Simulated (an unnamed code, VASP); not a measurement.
# Cross-check of ZrS2 (1T-ZrS2, 2 layers, AB stacking) between VASP and the unnamed code, part 2 of 2

Aim: how closely do two programs agree when they are given the same cell, functional and k mesh? Of the first pair: The structure shown is the start of the unnamed-code relaxation below; VASP solves that cell, so the two are compared at the walk's first step.

VASP 6.6.1 and the unnamed code.

So far: Starting point; the unnamed code: relaxation, PBE with D3(BJ).

**3. VASP: single point, PBE with D3(BJ), start cell, pair 1**

Level of this step: PBE with D3(BJ); plane waves and PAW (S, Zr_sv) (VASP).

The same cell, functional, mesh and smearing now go to VASP, with its own data sets.

Lines of VASP's logs that name or quote its potential files are left out.

INCAR reads:

```
SYSTEM = ZrS2
PREC = Accurate
ENCUT = 400
EDIFF = 1E-06
NELM = 120
ISMEAR = -1
SIGMA = 0.05
LREAL = .FALSE.
ALGO = Normal
GGA = PE
IVDW = 12
NBANDS = 30
LASPH = .TRUE.
LORBIT = 11
LWAVE = .FALSE.
LCHARG = .FALSE.
ISIF = 2
LDIPOL = .TRUE.
IDIPOL = 3
DIPOL = 0.5 0.5 0.5
LVHAR = .TRUE.
GGA_COMPAT = .FALSE.
EFERMI = MIDGAP
NELMDL = -8
KPAR = 2
```

POSCAR reads:

```
ZrS2
1.0
    3.6800000000      0.0000000000      0.0000000000
   -1.8400000000      3.1869730000      0.0000000000
    0.0000000000      0.0000000000     25.6016080000
S Zr
4 2
Direct
    0.6666667712      0.3333333856      0.3124803723
    0.3333334379      0.6666667189      0.4355509232
    0.0000001045      0.0000000523      0.5644490768
    0.6666667712      0.3333333856      0.6875196277
    0.0000001045      0.0000000523      0.3740156478
    0.3333334379      0.6666667189      0.6259843522
```

KPOINTS reads:

```
Automatic mesh
0
Gamma
12 12 1
0 0 0
```

Potentials, in the order of the species: S and Zr_sv (PBE family, release 64).

Started as:

```console
> mpirun -np 2 vasp_std
```

Numbers of over 12 decimals in the logs are rounded to 6 here.

Output:

```text
[banner, memory and clock lines left out]
running    2 mpi-ranks, on    1 nodes
 distrk:  each k-point on    1 cores,    2 groups
 distr:  one band on    1 cores,    1 groups

 POSCAR found type information on POSCAR S Zr
 POSCAR found :  2 types and       6 ions
 LDA part: xc-table for (Slater+PW92), standard interpolation
 POSCAR, INCAR and KPOINTS ok, starting setup
 FFT: planning ... GRIDC
 FFT: planning ... GRID_SOFT
 FFT: planning ... GRID
 WAVECAR not read
 entering main loop
       N       E                     dE             d eps       ncg     rms          rms(c)
DAV:   1     0.370363248340E+03    0.37036E+03   -0.19241E+04  1316   0.108E+03
DAV:   2    -0.524747388646E+01   -0.37561E+03   -0.36469E+03  1556   0.295E+02
DAV:   3    -0.445330394980E+02   -0.39286E+02   -0.38724E+02  1680   0.840E+01
DAV:   4    -0.471128349164E+02   -0.25798E+01   -0.25759E+01  1828   0.202E+01
DAV:   5    -0.472153973916E+02   -0.10256E+00   -0.10253E+00  1688   0.305E+00
DAV:   6    -0.472174142317E+02   -0.20168E-02   -0.20168E-02  1658   0.534E-01
DAV:   7    -0.472175012363E+02   -0.87005E-04   -0.87004E-04  1816   0.959E-02
DAV:   8    -0.472175042800E+02   -0.30438E-05   -0.30438E-05  1634   0.199E-02    0.192E+01
DAV:   9    -0.426247343619E+02    0.45928E+01   -0.17701E+01  1248   0.182E+01    0.103E+01
DAV:  10    -0.425262933069E+02    0.98441E-01   -0.16970E+00  1640   0.559E+00    0.424E+00
DAV:  11    -0.425375984433E+02   -0.11305E-01   -0.25606E-01  1452   0.229E+00    0.122E+00
DAV:  12    -0.425389009361E+02   -0.13025E-02   -0.23016E-02  1482   0.847E-01    0.830E-01
DAV:  13    -0.425386800721E+02    0.22086E-03   -0.44901E-03  1492   0.429E-01    0.271E-01
DAV:  14    -0.425384717769E+02    0.20830E-03   -0.68334E-04  1358   0.133E-01    0.104E-01
[...]
DAV:  21    -0.425386499478E+02   -0.20518E-04   -0.58974E-07   758   0.439E-03    0.616E-03
DAV:  22    -0.425386664882E+02   -0.16540E-04   -0.35407E-06  1000   0.458E-03    0.342E-03
DAV:  23    -0.425386804459E+02   -0.13958E-04   -0.35172E-07   728   0.235E-03    0.342E-03
DAV:  24    -0.425386963780E+02   -0.15932E-04   -0.75324E-07   792   0.207E-03    0.191E-03
DAV:  25    -0.425387023058E+02   -0.59279E-05   -0.23570E-07   702   0.127E-03    0.101E-03
DAV:  26    -0.425387053305E+02   -0.30247E-05   -0.10217E-07   642   0.103E-03    0.301E-04
DAV:  27    -0.425387073738E+02   -0.20433E-05   -0.12693E-07   682   0.829E-04    0.409E-04
DAV:  28    -0.425387076684E+02   -0.29464E-06   -0.26685E-08   570   0.516E-04
   1 F= -.44167337E+02 E0= -.44167318E+02  d E =-.378778E-04
```

OUTCAR, selected parts (step 3):

```text
ion  position               nearest neighbor table
   1  0.667  0.333  0.312-   5 2.64   5 2.64   5 2.64
   2  0.333  0.667  0.436-   5 2.64   5 2.64   5 2.64
   3  0.000  0.000  0.564-   6 2.64   6 2.64   6 2.64
   4  0.667  0.333  0.688-   6 2.64   6 2.64   6 2.64
   5  0.000  0.000  0.374-   2 2.64   1 2.64   2 2.64   2 2.64   1 2.64   1 2.64
   6  0.333  0.667  0.626-   3 2.64   4 2.64   3 2.64   3 2.64   4 2.64   4 2.64

  LATTYP: Found a hexagonal cell.
 ALAT       =     3.6800000000
 C/A-ratio  =     6.9569586957

 Subroutine GETGRP returns: Found 12 space group operations
 (whereof  6 operations were pure point group operations)

The static configuration has the point symmetry C_3v.
 The point group associated with its full space group is D_3d.

 Found     19 irreducible k-points:

   k-points           NKPTS =     19   k-points in BZ     NKDIM =     19   number of bands    NBANDS=     30

   dimension x,y,z NGX =    24 NGY =   24 NGZ =  168
   dimension x,y,z NGXF=    48 NGYF=   48 NGZF=  336

   ENCUT  =  400.0 eV  29.40 Ry    5.42 a.u.   6.00  6.00 41.75*2*pi/ulx,y,z

   NELECT =      48.0000    total number of electrons

 k-points in reciprocal lattice and weights: Automatic mesh
   0.00000000  0.00000000  0.00000000       0.007
   0.08333333 -0.00000000  0.00000000       0.042
   0.16666667 -0.00000000  0.00000000       0.042
   0.25000000 -0.00000000  0.00000000       0.042
   0.33333333 -0.00000000  0.00000000       0.042
   0.41666667 -0.00000000  0.00000000       0.042
   0.50000000 -0.00000000  0.00000000       0.021
   0.08333333  0.08333333  0.00000000       0.042
   0.16666667  0.08333333  0.00000000       0.083
[...]
0.33333333  0.25000000  0.00000000       0.083
   0.33333333  0.33333333  0.00000000       0.014

 dipolmoment           0.000000      0.000000      0.000000 electrons x Angstroem

 average (electrostatic) potential at core
       1 -91.7675       2 -91.7777       3 -91.7777       4 -91.7675       5 -85.5950
       6 -85.5950

 E-fermi :  -0.9931

 k-point     1 :       0.0000    0.0000    0.0000
  band No.  band energies     occupation
    ...
     20      -2.0095      2.00000
     21      -1.3793      1.99912
     22      -1.3793      1.99912
     23      -1.3389      1.99802
     24      -1.3389      1.99802
     25       0.2516      0.00000
     26       0.2516      0.00000
     27       0.2586      0.00000
     28       0.2586      0.00000
     29       0.6719      0.00000
    ...

 k-point     2 :       0.0833   -0.0000    0.0000
  band No.  band energies     occupation
    ...
     20      -1.9324      2.00000
     21      -1.8038      2.00000
     22      -1.7913      2.00000
     23      -1.5621      1.99998
     24      -1.5184      1.99995
     25       0.2691      0.00000
     26       0.2936      0.00000
     27       0.4595      0.00000
     28       0.4747      0.00000
     29       0.7803      0.00000
    ...

 k-point     3 :       0.1667   -0.0000    0.0000
  band No.  band energies     occupation
    ...
     20      -2.7068      2.00000
     21      -2.1293      2.00000
     22      -1.8954      2.00000
     23      -1.8469      2.00000
     24      -1.8087      2.00000
     25       0.1082      0.00000
     26       0.1715      0.00000
     27       0.8720      0.00000
     28       0.8946      0.00000
     29       1.0646      0.00000
    ...

 Edisp (eV)   -1.62863

  Total      -5.52655    -5.52654    -9.06123    -0.00000     0.00000    -0.00000
  in kB     -29.48974   -29.48973   -48.35088    -0.00000     0.00000    -0.00000
  external pressure =      -35.78 kB  Pullay stress =        0.00 kB

  energy-cutoff  :      400.00
  volume of cell :      300.26
      direct lattice vectors                 reciprocal lattice vectors
     3.680000000  0.000000000  0.000000000     0.271739130  0.156888684  0.000000000
    -1.840000000  3.186973000  0.000000000     0.000000000  0.313777368  0.000000000
     0.000000000  0.000000000 25.601608000     0.000000000  0.000000000  0.039060047

 POSITION                                       TOTAL-FORCE (eV/Angst)
 -----------------------------------------------------------------------------------
      1.84000      1.06232      8.00000         0.000000      0.000000      1.356249
      0.00000      2.12465     11.15080         0.000000      0.000000     -1.302822
      0.00000      0.00000     14.45080         0.000000      0.000000      1.302822
      1.84000      1.06232     17.60161        -0.000000     -0.000000     -1.356249
      0.00000      0.00000      9.57540        -0.000000      0.000000      0.038363
      0.00000      2.12465     16.02621         0.000000      0.000000     -0.038363
 -----------------------------------------------------------------------------------
    total drift:                               -0.001545     -0.000892     -0.000223

  FREE ENERGIE OF THE ION-ELECTRON SYSTEM (eV)
  ---------------------------------------------------
  free  energy   TOTEN  =       -44.1673366443 eV

  energy  without entropy=      -44.1672987665  energy(sigma->0) =      -44.16731771

 vacuum level on the upper side and lower side of the slab         5.016         5.016

 total charge
# of ion       s       p       d       tot
------------------------------------------
    1        1.348   2.362   0.000   3.710
    2        1.349   2.361   0.000   3.710
    3        1.349   2.361   0.000   3.710
    4        1.348   2.362   0.000   3.710
    5        2.163   6.008   1.360   9.531
    6        2.163   6.008   1.360   9.531
--------------------------------------------------
tot          9.719  21.463   2.721  33.903

[... 3 further parts left out ...]
```

The gap is read on the k-mesh alone, so it is an upper bound where the band edges lie off the mesh.

**4. Side by side**

Known differences besides the potentials themselves: the cutoff is 420 eV in the unnamed code and 400 eV in VASP. Total energies have different zeros and are not compared.

Forces (eV/Å; atoms numbered as in POSCAR):

```tsv
atom	unnamed code x, y, z	VASP x, y, z
S1	0.000, 0.000, 1.363	0.000, 0.000, 1.356
S2	0.000, 0.000, -1.309	0.000, 0.000, -1.303
S3	0.000, 0.000, 1.309	0.000, 0.000, 1.303
S4	0.000, 0.000, -1.363	0.000, 0.000, -1.356
Zr5	0.000, 0.000, 0.038	0.000, 0.000, 0.038
Zr6	0.000, 0.000, -0.038	0.000, 0.000, -0.038
```

The forces differ by 3.1 meV/Å r.m.s., which is 0.5 % of the r.m.s. force of 0.627 eV/Å (both taken over all components). Where the cell holds vacuum, a pressure given here is an average over it and none of the material.

**5. The unnamed code: relaxation, PBE with D3(BJ)**

This run makes the geometry at which the two programs are then compared.

The structure compared here is the end of the unnamed-code relaxation.

This is the run of step 2 again, met here at its other cell.

**6. VASP: single point, PBE with D3(BJ), cell relaxed in part, pair 2**

The same cell, functional, mesh and smearing now go to VASP, with its own data sets.

INCAR: that of step 3 with these lines changed.

```diff
@@ -2,3 +2,3 @@
 PREC = Accurate
-ENCUT = 400
+ENCUT = 500
 EDIFF = 1E-06
```

POSCAR reads:

```
ZrS2
1.0
    3.6447601864      0.0000000000      0.0000000000
   -1.8223800932      3.1564549122      0.0000000000
    0.0000000000      0.0000000000     25.6016082603
S Zr
4 2
Direct
    0.6666666666      0.3333333333      0.3276643237
    0.3333333333      0.6666666666      0.4415668253
    0.9999999999      1.0000000000      0.5584332484
    0.6666666666      0.3333333333      0.6723357500
    0.9999999999      1.0000000000      0.3846936042
    0.3333333333      0.6666666666      0.6153064695
```

KPOINTS is that of step 3.

Started as:

```console
> mpirun -np 2 vasp_std
```

Output:

```text
[... set-up lines as in an earlier step ...]
 entering main loop
       N       E                     dE             d eps       ncg     rms          rms(c)
DAV:   1     0.426783339011E+03    0.42678E+03   -0.21490E+04  1308   0.129E+03
DAV:   2     0.345421215829E-01   -0.42675E+03   -0.41550E+03  1564   0.323E+02
DAV:   3    -0.433368243123E+02   -0.43371E+02   -0.42762E+02  1656   0.922E+01
DAV:   4    -0.469011862278E+02   -0.35644E+01   -0.35584E+01  1864   0.221E+01
[...]
DAV:  25    -0.428045689360E+02   -0.34244E-05   -0.10554E-07   678   0.115E-03    0.640E-04
DAV:  26    -0.428045738650E+02   -0.49290E-05   -0.28610E-07   748   0.126E-03    0.144E-03
DAV:  27    -0.428045746189E+02   -0.75390E-06   -0.50496E-08   618   0.873E-04
   1 F= -.44575440E+02 E0= -.44575438E+02  d E =-.531931E-05
```

Hardware: 2 MPI ranks of Intel Xeon at 2.80GHz (Skylake/Cascade Lake), shared host.

From OUTCAR (step 6):

```text
 Edisp (eV)   -1.77087

  Total      -0.03809    -0.03809    -0.05120     0.00000     0.00000     0.00000
  in kB      -0.20722    -0.20722    -0.27854     0.00000     0.00000     0.00000
  external pressure =       -0.23 kB  Pullay stress =        0.00 kB

 POSITION                                       TOTAL-FORCE (eV/Angst)
 -----------------------------------------------------------------------------------
      1.82238      1.05215      8.38873         0.000000      0.000000     -0.005629
     -0.00000      2.10430     11.30482         0.000000     -0.000000      0.009216
      3.64476      0.00000     14.29679        -0.000000     -0.000000     -0.009216
      1.82238      1.05215     17.21288        -0.000000     -0.000000      0.005629
      3.64476      0.00000      9.84877         0.000000     -0.000000      0.001948
     -0.00000      2.10430     15.75284        -0.000000      0.000000     -0.001948
 -----------------------------------------------------------------------------------
    total drift:                                0.000001      0.000001     -0.000001

  FREE ENERGIE OF THE ION-ELECTRON SYSTEM (eV)
  ---------------------------------------------------
  free  energy   TOTEN  =       -44.5754404680 eV

  energy  without entropy=      -44.5754351487  energy(sigma->0) =      -44.57543781

[... 1 part as in an earlier step ...]

[... 2 further parts left out ...]
[key lines of the parts left out:]
E-fermi :  -0.8719
```

**7. Side by side**

What differs besides the data sets and the points named for the pairs above, as far as they apply: the cutoff is 420 eV in the unnamed code and 500 eV in VASP; the unnamed code's pressure holds a Pulay correction, VASP's none. Total energies have different zeros and are not compared.

Compared:

```tsv
quantity	unnamed code	VASP	difference
pressure (GPa)	-0.01	-0.02	+0.02
gap on the k mesh (eV)	0.932	0.929	+0.003
```

The largest component of a force difference here is 8 meV/Å. A gap on the mesh is an upper bound, since the band edges may lie between its points. Where the cell holds vacuum, a pressure given here is an average over it and none of the material.

**8. Outcome**

| Property | Result |
| --- | --- |
| r.m.s. force difference (single point, PBE with D3(BJ), start cell, pair 1) | 0.50 % of the r.m.s. force |
| difference in gap on the k mesh (single point, PBE with D3(BJ), cell relaxed in part, pair 2) | 0.0030 eV |

What this shows: The r.m.s. force difference is 0.50 % of the r.m.s. force (single point, PBE with D3(BJ), start cell, pair 1), within the 3 % picked in this series as the mark of a large difference. How closely two codes agree says nothing of how well the functional describes the real material.

[Lines on the potential files, build, host, timing and source positions are cut from VASP's logs without a mark.]

[Logs are printed without paths, hosts, clocks, repeated set-up lines and the standing remarks that a program may print on its own settings, such as how far it seeks lower states.]

[Hosts, paths, dates, database ids (printed as entryN), source tags and the programs' standing remarks are cut or masked in the printed files.]

[VASP runs that did not converge can be left out without a line of their own.]
